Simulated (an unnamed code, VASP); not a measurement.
# SnS2 (1T-SnS2 4 layers, AA): VASP beside the unnamed code, part 2 of 2

Wanted: the spread between two codes on one cell, functional and k mesh. The cell is taken from a series of runs on this material, whose earlier steps may have relaxed, scaled, displaced or heated it; both programs get it as it stands.

VASP 6.6.1 and the unnamed code.

So far: Starting point; the unnamed code: single point, PBE, spin-orbit coupling.

## (3) VASP: single point, PBE, spin-orbit coupling

Level of this step: PBE, spin-orbit coupling; plane waves and PAW (S, Sn_d) (VASP).

The same cell, functional, mesh and smearing now go to VASP, with its own data sets.

Lines of VASP's logs that name or quote its potential files are left out.

Contents of INCAR:

```
SYSTEM = SnS2
PREC = Accurate
ENCUT = 400
EDIFF = 1E-06
NELM = 200
ISMEAR = -1
SIGMA = 0.02585
LREAL = .FALSE.
ALGO = Normal
GGA = PE
LNONCOLLINEAR = .TRUE.
MAGMOM = 0 0 0 0 0 0 0 0 0 0 0 0 0 0 0 0 0 0 0 0 0 0 0 0 0 0 0 0 0 0 0 0 0 0 0 0
NBANDS = 128
GGA_COMPAT = .FALSE.
LASPH = .TRUE.
LSORBIT = .TRUE.
LORBIT = 11
LWAVE = .FALSE.
LCHARG = .FALSE.
ISIF = 2
LDIPOL = .TRUE.
IDIPOL = 3
DIPOL = 0.5 0.5 0.5
LVHAR = .TRUE.
EFERMI = MIDGAP
NELMDL = -8
KPAR = 2
```

Contents of POSCAR:

```
SnS2
1.0
    3.6241024595      0.0000000000      0.0000000000
   -1.8120512297      3.1385647958      0.0000000000
    0.0000000000      0.0000000000     37.6880243986
S Sn
8 4
Direct
    0.6666666667      0.3333333333      0.2388026474
    0.3333333333      0.6666666667      0.3171915584
    0.6666666667      0.3333333333      0.3868085451
    0.3333333333      0.6666666667      0.4650742699
    0.6666666667      0.3333333333      0.5349257301
    0.3333333333      0.6666666667      0.6131914549
    0.6666666667      0.3333333333      0.6828084416
    0.3333333333      0.6666666667      0.7611973526
    0.0000000000      0.0000000000      0.2780118141
    0.0000000000      0.0000000000      0.4259432977
    0.0000000000      0.0000000000      0.5740567023
    0.0000000000      0.0000000000      0.7219881859
```

Contents of KPOINTS:

```
Automatic mesh
0
Gamma
12 12 1
0 0 0
```

The projector-augmented-wave data sets are S and Sn_d (PBE family, release 64).

The run is started by

```sh
mpirun -np 2 vasp_ncl
```

Numbers of over 12 decimals in the logs are rounded to 6 here.

Output:

```text
[banner, memory and clock lines left out]
running    2 mpi-ranks, on    1 nodes
 distrk:  each k-point on    1 cores,    2 groups
 distr:  one band on    1 cores,    1 groups

 POSCAR found type information on POSCAR S Sn
 POSCAR found :  2 types and      12 ions
 LDA part: xc-table for (Slater+PW92), standard interpolation
 POSCAR, INCAR and KPOINTS ok, starting setup
 FFT: planning ... GRIDC
 FFT: planning ... GRID_SOFT
 FFT: planning ... GRID
 WAVECAR not read
 entering main loop
       N       E                     dE             d eps       ncg     rms          rms(c)
DAV:   1     0.107958006936E+04    0.10796E+04   -0.39537E+04  5120   0.146E+03
DAV:   2     0.140320895215E+03   -0.93926E+03   -0.90481E+03  5352   0.385E+02
DAV:   3    -0.401028709243E+02   -0.18042E+03   -0.17493E+03  5680   0.192E+02
DAV:   4    -0.538162344962E+02   -0.13713E+02   -0.13487E+02  5784   0.549E+01
DAV:   5    -0.544799484099E+02   -0.66371E+00   -0.66155E+00  6912   0.111E+01
DAV:   6    -0.544989387503E+02   -0.18990E-01   -0.18975E-01  6912   0.181E+00
DAV:   7    -0.544997237586E+02   -0.78501E-03   -0.78479E-03  7240   0.347E-01
DAV:   8    -0.544997508454E+02   -0.27087E-04   -0.27083E-04  7224   0.609E-02    0.183E+01
DAV:   9    -0.526110566700E+02    0.18887E+01   -0.37787E+00  6464   0.133E+01    0.129E+01
DAV:  10    -0.525812038852E+02    0.29853E-01   -0.21525E+00  6392   0.574E+00    0.277E+00
DAV:  11    -0.525198965306E+02    0.61307E-01   -0.26904E-01  6264   0.316E+00    0.166E+00
DAV:  12    -0.525146166547E+02    0.52799E-02   -0.59683E-02  6288   0.109E+00    0.584E-01
DAV:  13    -0.525147187318E+02   -0.10208E-03   -0.56563E-03  6504   0.491E-01    0.246E-01
DAV:  14    -0.525147883176E+02   -0.69586E-04   -0.82243E-04  6184   0.122E-01    0.126E-01
[...]
DAV:  19    -0.525150366854E+02   -0.21537E-04   -0.41469E-07  3496   0.286E-03    0.589E-03
DAV:  20    -0.525150949256E+02   -0.58240E-04   -0.34270E-06  4136   0.378E-03    0.269E-03
DAV:  21    -0.525151160264E+02   -0.21101E-04   -0.94587E-07  4048   0.224E-03    0.360E-03
DAV:  22    -0.525151297024E+02   -0.13676E-04   -0.60567E-07  3672   0.158E-03    0.207E-03
DAV:  23    -0.525151340988E+02   -0.43964E-05   -0.18549E-07  3408   0.105E-03    0.996E-04
DAV:  24    -0.525151352061E+02   -0.11073E-05   -0.32836E-08  3200   0.832E-04    0.598E-04
DAV:  25    -0.525151370899E+02   -0.18838E-05   -0.55391E-08  3224   0.622E-04    0.813E-04
DAV:  26    -0.525151373895E+02   -0.29959E-06   -0.12432E-08  3080   0.415E-04
   1 F= -.52515137E+02 E0= -.52515137E+02  d E =-.125658E-11  mag=    -0.0000     0.0000     0.0000
```

Parts of OUTCAR (step 3):

```text
ion  position               nearest neighbor table
   1  0.667  0.333  0.239-   9 2.56   9 2.56   9 2.56
   2  0.333  0.667  0.317-   9 2.56   9 2.56   9 2.56
   3  0.667  0.333  0.387-  10 2.56  10 2.56  10 2.56
   4  0.333  0.667  0.465-  10 2.56  10 2.56  10 2.56
   5  0.667  0.333  0.535-  11 2.56  11 2.56  11 2.56
   6  0.333  0.667  0.613-  11 2.56  11 2.56  11 2.56
   7  0.667  0.333  0.683-  12 2.56  12 2.56  12 2.56
   8  0.333  0.667  0.761-  12 2.56  12 2.56  12 2.56
   9  0.000  0.000  0.278-   2 2.56   2 2.56   2 2.56   1 2.56   1 2.56   1 2.56
  10  0.000  0.000  0.426-   4 2.56   4 2.56   4 2.56   3 2.56   3 2.56   3 2.56
  11  0.000  0.000  0.574-   5 2.56   5 2.56   5 2.56   6 2.56   6 2.56   6 2.56
  12  0.000  0.000  0.722-   7 2.56   7 2.56   7 2.56   8 2.56   8 2.56   8 2.56

  LATTYP: Found a hexagonal cell.
 ALAT       =     3.6241024595
 C/A-ratio  =    10.3992712181

 Subroutine GETGRP returns: Found 12 space group operations
 (whereof 12 operations were pure point group operations)

The static configuration has the point symmetry D_3d.

 Found     19 irreducible k-points:

   k-points           NKPTS =     19   k-points in BZ     NKDIM =     19   number of bands    NBANDS=    128

   dimension x,y,z NGX =    24 NGY =   24 NGZ =  250
   dimension x,y,z NGXF=    48 NGYF=   48 NGZF=  500

   ENCUT  =  400.0 eV  29.40 Ry    5.42 a.u.   5.91  5.91 61.46*2*pi/ulx,y,z

   NELECT =     104.0000    total number of electrons

 k-points in reciprocal lattice and weights: Automatic mesh
   0.00000000  0.00000000  0.00000000       0.007
   0.08333333  0.00000000  0.00000000       0.042
   0.16666667  0.00000000  0.00000000       0.042
   0.25000000 -0.00000000  0.00000000       0.042
   0.33333333  0.00000000  0.00000000       0.042
   0.41666667  0.00000000  0.00000000       0.042
   0.50000000 -0.00000000  0.00000000       0.021
   0.08333333  0.08333333  0.00000000       0.042
   0.16666667  0.08333333  0.00000000       0.083
[...]
0.33333333  0.25000000  0.00000000       0.083
   0.33333333  0.33333333  0.00000000       0.014

 dipolmoment           0.000000      0.000000     -0.000000 electrons x Angstroem

 average (electrostatic) potential at core
       1 -89.8756       2 -89.9234       3 -89.9341       4 -89.9326       5 -89.9326
       6 -89.9341       7 -89.9234       8 -89.8756       9-105.9094      10-105.9160
      11-105.9160      12-105.9094

 E-fermi :   1.3793

 k-point     1 :       0.0000    0.0000    0.0000
  band No.  band energies     occupation
    ...
    100       0.3809      1.00000
    101       0.4157      1.00000
    102       0.4157      1.00000
    103       0.5700      1.00000
    104       0.5700      1.00000
    105       2.7211      0.00000
    106       2.7211      0.00000
    107       3.0862      0.00000
    108       3.0862      0.00000
    109       3.5344      0.00000
    ...

 k-point     2 :       0.0833    0.0000    0.0000
  band No.  band energies     occupation
    ...
    100       0.4261      1.00000
    101       0.4725      1.00000
    102       0.4725      1.00000
    103       0.6638      1.00000
    104       0.6638      1.00000
    105       3.1575      0.00000
    106       3.1575      0.00000
    107       3.3692      0.00000
    108       3.3692      0.00000
    109       3.6217      0.00000
    ...

 k-point     3 :       0.1667    0.0000    0.0000
  band No.  band energies     occupation
    ...
    100       0.4531      1.00000
    101       0.5187      1.00000
    102       0.5187      1.00000
    103       0.6694      1.00000
    104       0.6694      1.00000
    105       3.2568      0.00000
    106       3.2568      0.00000
    107       3.4178      0.00000
    108       3.4178      0.00000
    109       3.6046      0.00000
    ...

  Total        8.6599036      8.6599036      7.3140098      0.0000000      0.0000000     -0.0000000
  in kB       32.3659756     32.3659756     27.3357618      0.0000000      0.0000000     -0.0000000
  external PRESSURE =      30.6892376 kB  Pullay stress =       0.0000000 kB

  energy-cutoff  :      400.00
  volume of cell :      428.68
      direct lattice vectors                 reciprocal lattice vectors
     3.624102459  0.000000000  0.000000000     0.275930389  0.159308484  0.000000000
    -1.812051230  3.138564796  0.000000000     0.000000000  0.318616968  0.000000000
     0.000000000  0.000000000 37.688024399     0.000000000  0.000000000  0.026533627

 POSITION                                       TOTAL-FORCE (eV/Angst)
 -----------------------------------------------------------------------------------
      1.81205      1.04619      9.00000         0.000000     -0.000000     -0.309858
     -0.00000      2.09238     11.95432        -0.000000     -0.000000      0.056259
      1.81205      1.04619     14.57805        -0.000000      0.000000     -0.082729
     -0.00000      2.09238     17.52773         0.000000      0.000000      0.082363
      1.81205      1.04619     20.16029        -0.000000      0.000000     -0.082363
     -0.00000      2.09238     23.10997         0.000000     -0.000000      0.082729
      1.81205      1.04619     25.73370         0.000000      0.000000     -0.056259
     -0.00000      2.09238     28.68802        -0.000000      0.000000      0.309858
      0.00000      0.00000     10.47772         0.000000     -0.000000     -0.096495
      0.00000      0.00000     16.05296         0.000000      0.000000     -0.001201
      0.00000      0.00000     21.63506         0.000000      0.000000      0.001201
      0.00000      0.00000     27.21031         0.000000      0.000000      0.096495
 -----------------------------------------------------------------------------------
    total drift:                                0.000000      0.000000     -0.000000

  FREE ENERGIE OF THE ION-ELECTRON SYSTEM (eV)
  ---------------------------------------------------
  free  energy   TOTEN  =       -52.5151373895 eV

  energy  without entropy=      -52.5151373895  energy(sigma->0) =      -52.51513739

 vacuum level on the upper side and lower side of the slab         7.139         7.139

 Spin-Orbit-Coupling matrix elements
 Ion:    1  E_soc:     -0.0021557
 Ion:    2  E_soc:     -0.0021695
 Ion:    3  E_soc:     -0.0021611
 Ion:    4  E_soc:     -0.0021608
 Ion:    5  E_soc:     -0.0021608
 Ion:    6  E_soc:     -0.0021611
 Ion:    7  E_soc:     -0.0021695
 Ion:    8  E_soc:     -0.0021557
 Ion:    9  E_soc:     -0.0864996
 Ion:   10  E_soc:     -0.0866702
 Ion:   11  E_soc:     -0.0866702
 Ion:   12  E_soc:     -0.0864996

 total charge
# of ion       s       p       d       tot
------------------------------------------
    1        1.364   2.345   0.000   3.709
    2        1.368   2.343   0.000   3.711
    3        1.368   2.343   0.000   3.711
    4        1.368   2.343   0.000   3.711
    5        1.368   2.343   0.000   3.711
    6        1.368   2.343   0.000   3.711
    7        1.368   2.343   0.000   3.711
    8        1.364   2.345   0.000   3.709
    9        1.019   1.061  10.154  12.233
   10        1.022   1.064  10.154  12.240
   11        1.022   1.064  10.154  12.240
   12        1.019   1.061  10.154  12.233
--------------------------------------------------
tot         15.020  22.996  40.616  78.632

 magnetization (x)
# of ion       s       p       d       tot
------------------------------------------
    1        0.000   0.000   0.000   0.000
    2        0.000   0.000   0.000   0.000
    3       -0.000   0.000   0.000   0.000
    4        0.000  -0.000   0.000  -0.000
    5        0.000  -0.000   0.000  -0.000
    6       -0.000   0.000   0.000   0.000
    7        0.000   0.000   0.000   0.000
    8        0.000   0.000   0.000   0.000
    9        0.000  -0.000   0.000  -0.000
   10        0.000   0.000  -0.000  -0.000
   11        0.000   0.000  -0.000  -0.000
   12        0.000  -0.000   0.000  -0.000
--------------------------------------------------
tot         -0.000  -0.000   0.000  -0.000

 magnetization (y)
# of ion       s       p       d       tot
------------------------------------------
    1       -0.000   0.000   0.000  -0.000
    2        0.000   0.000   0.000   0.000
    3        0.000   0.000   0.000   0.000
    4       -0.000   0.000   0.000  -0.000
    5        0.000   0.000   0.000   0.000
    6        0.000   0.000   0.000   0.000
    7       -0.000  -0.000   0.000  -0.000
    8        0.000   0.000   0.000   0.000
    9       -0.000   0.000   0.000  -0.000
   10        0.000  -0.000   0.000   0.000
   11        0.000  -0.000   0.000   0.000
   12        0.000   0.000   0.000   0.000
--------------------------------------------------
tot          0.000   0.000   0.000   0.000

 magnetization (z)
# of ion       s       p       d       tot
------------------------------------------
    1        0.000   0.000   0.000   0.000
    2        0.000   0.000   0.000   0.000
    3        0.000   0.000   0.000   0.000
    4        0.000   0.000   0.000   0.000
    5        0.000   0.000   0.000   0.000
    6        0.000   0.000   0.000   0.000
    7        0.000   0.000   0.000   0.000
    8        0.000   0.000   0.000   0.000
    9        0.000   0.000   0.000   0.000
   10        0.000   0.000   0.000   0.000
   11        0.000   0.000   0.000   0.000
   12        0.000   0.000   0.000   0.000
--------------------------------------------------
tot          0.000   0.000   0.000   0.000

[... 3 further parts left out ...]
```

## (4) Differences

Known differences besides the potentials themselves: spin-orbit coupling enters by fully relativistic files in the unnamed code and inside the spheres in VASP; the cutoff is 420 eV in the unnamed code and 400 eV in VASP. Total energies have different zeros and are not compared.

Compared:

| quantity | unnamed code | VASP | difference |
| --- | --- | --- | --- |
| gap on the k mesh (eV) | 1.309 | 1.317 | -0.008 |

A gap on the mesh is an upper bound, since the band edges may lie between its points. Where the cell holds vacuum, a pressure given here is an average over it and none of the material.

## (5) Outcome

```json
{
 "difference in gap on the k mesh (single point, PBE, spin-orbit coupling)": "-0.0077 eV"
}
```

In words: The difference in gap on the k mesh is -0.0077 eV (single point, PBE, spin-orbit coupling), within the 0.08 eV picked in this series as the mark of a large difference. Such differences can come from data sets, numerical settings and the points named under the comparisons, not from the functional's error against experiment.

[Lines on the potential files, build, host, timing and source positions are cut from VASP's logs without a mark.]

[Logs are printed without paths, hosts, clocks, repeated set-up lines and the standing remarks that a program may print on its own settings, such as how far it seeks lower states.]

[Hosts, paths, dates, database ids (printed as entryN), source tags and the programs' standing remarks are cut or masked in the printed files.]

[VASP runs that did not converge can be left out without a line of their own.]
